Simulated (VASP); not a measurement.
OSZICAR of a VASP run on K:

**OSZICAR**
```
       N       E                     dE             d eps       ncg     rms          rms(c)
DAV:   1    -0.294618240192E+02   -0.29462E+02   -0.25649E-04   664   0.892E-02    0.233E-03
DAV:   2    -0.294618334767E+02   -0.94575E-05   -0.15546E-05   691   0.246E-02    0.124E-03
DAV:   3    -0.294618300527E+02    0.34240E-05   -0.32259E-06   581   0.133E-02    0.959E-04
DAV:   4    -0.294618346049E+02   -0.45523E-05   -0.34611E-06   528   0.149E-02    0.581E-04
DAV:   5    -0.294618307953E+02    0.38096E-05   -0.27257E-06   456   0.139E-02    0.313E-04
DAV:   6    -0.294618326546E+02   -0.18593E-05   -0.11689E-06   456   0.843E-03    0.221E-04
DAV:   7    -0.294618358991E+02   -0.32445E-05   -0.22429E-06   528   0.124E-02    0.221E-04
DAV:   8    -0.294618321057E+02    0.37934E-05   -0.26058E-06   576   0.156E-02    0.162E-04
DAV:   9    -0.294618349233E+02   -0.28176E-05   -0.10502E-06   456   0.931E-03    0.118E-04
DAV:  10    -0.294618329143E+02    0.20090E-05   -0.58190E-07   448   0.604E-03    0.993E-05
DAV:  11    -0.294618347645E+02   -0.18502E-05   -0.44794E-07   440   0.563E-03    0.814E-05
DAV:  12    -0.294618350861E+02   -0.32160E-06   -0.44147E-07   448   0.516E-03
   1 F= -.29461835E+02 E0= -.29461791E+02  d E =-.132774E-03
```

Task: Which electronic solver shows in the log?

Result: It is blocked Davidson (ALGO = Normal, or the opening steps of other solvers). The INCAR had ALGO = Normal.

Task: Can the final energy be trusted as converged?

Result: The calculation finished and met its thresholds. It stopped with EDIFF = 1E-6, NELM = 100 (r2SCAN meta-GGA, plane waves, VASP's PBE PAW potentials (set 64)). This was a static calculation at fixed ion positions, so the convergence is that of the electronic loop only.

The cell is a thin slab with vacuum, built from K (bcc): (211) face.
